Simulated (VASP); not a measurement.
These are PBE GGA, VASP's PBE PAW potentials (set 64) (plane waves; VASP 6.6.1) values and carry that method's errors.

VASP input:

**POSCAR**
```
NbC
1
    0.0000000000     2.2180379953     2.2180379953
    2.2180379953    -0.0000000000     2.2180379953
    2.2180379953     2.2180379953     0.0000000000
Nb C
1 1
Direct
  0.0000000000   0.0000000000   0.0000000000
  0.5000000000   0.5000000000   0.5000000000
```

### INCAR
```
ALGO=Normal
EDIFF=1E-6
EDIFFG=-0.02
ENCUT=620
GGA=PE
IBRION=2
ISIF=3
ISMEAR=1
LASPH=.TRUE.
LCHARG=.FALSE.
LMAXMIX=4
LREAL=.FALSE.
LWAVE=.FALSE.
NELM=100
NSW=40
PREC=Accurate
PSTRESS=100
SIGMA=0.1
SYSTEM=NbC
```

File KPOINTS:
```
Automatic mesh
0
Gamma
  14 14 14
```

POTCAR, in this order: Nb_sv C (PBE.64 set). Program: vasp_std.

**Question.** What does the run give for the energy per atom (σ→0) and band gap (on the k-mesh)?

**Answer.** 
| Property | Result |
|---|---|
| energy per atom (σ→0) | -10.262 eV/atom |
| band gap (on the k-mesh) | none (metal, semimetal or under 0.01 eV) |

**OSZICAR**
```
...
DAV:   7    -0.205274931873E+02    0.10622E+00   -0.69349E-01  3488   0.919E+00    0.239E+00
DAV:   8    -0.205278299831E+02   -0.33680E-03   -0.11652E-01  3276   0.366E+00    0.630E-01
DAV:   9    -0.205251088910E+02    0.27211E-02   -0.25691E-02  3500   0.116E+00    0.316E-01
DAV:  10    -0.205253592010E+02   -0.25031E-03   -0.15002E-03  3504   0.523E-01    0.113E-01
DAV:  11    -0.205252590616E+02    0.10014E-03   -0.63360E-04  3152   0.191E-01    0.244E-02
DAV:  12    -0.205252595610E+02   -0.49932E-06   -0.32402E-05  3644   0.803E-02    0.672E-03
DAV:  13    -0.205252592209E+02    0.34003E-06   -0.13267E-06  2340   0.109E-02
   1 F= -.19163105E+02 E0= -.19162809E+02  d E =-.191631E+02
```

The compound is NbC in the rock salt structure. It was relaxed first under an external pressure of 10 GPa. With PSTRESS set, F and E0 in the last line of OSZICAR include the PV term (an enthalpy per cell); the energy per atom in the table leaves it out. The electron count is odd and the run is not spin-polarised, which forces a metal.
